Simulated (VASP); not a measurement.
GaN (wurtzite): the PBEsol highest Γ mode (no LO-TO splitting) against the volume, with shape and ions relaxed at each volume; PBEsol's own equilibrium is at 11.359 Å³/atom. VASP (PAW), 520 eV cut-off, 10×10×5 Γ-centred mesh, Gaussian smearing of 0.010 eV, potentials Ga_d N.  Fit ln ω as a straight line in ln V.

| V (Å³/atom) | ln(ω/cm⁻¹) |
|---|---|
| 9.996 | 6.6830 |
| 10.336 | 6.6403 |
| 10.677 | 6.5986 |
| 11.018 | 6.5582 |
| 11.359 | 6.5187 |

### Question
Fit the rows as the text says and predict the value at 12.04.

### Answer
The slope is -1.29, a mode Grüneisen parameter of 1.29. The line misses the rows by up to 0.0002 and gives 6.4441 at 12.04. The run gave 6.4415, -0.0026 from the line.

Left out are failed runs and those whose mesh is unfit for this quantity.

The compound is GaN in the wurtzite structure.
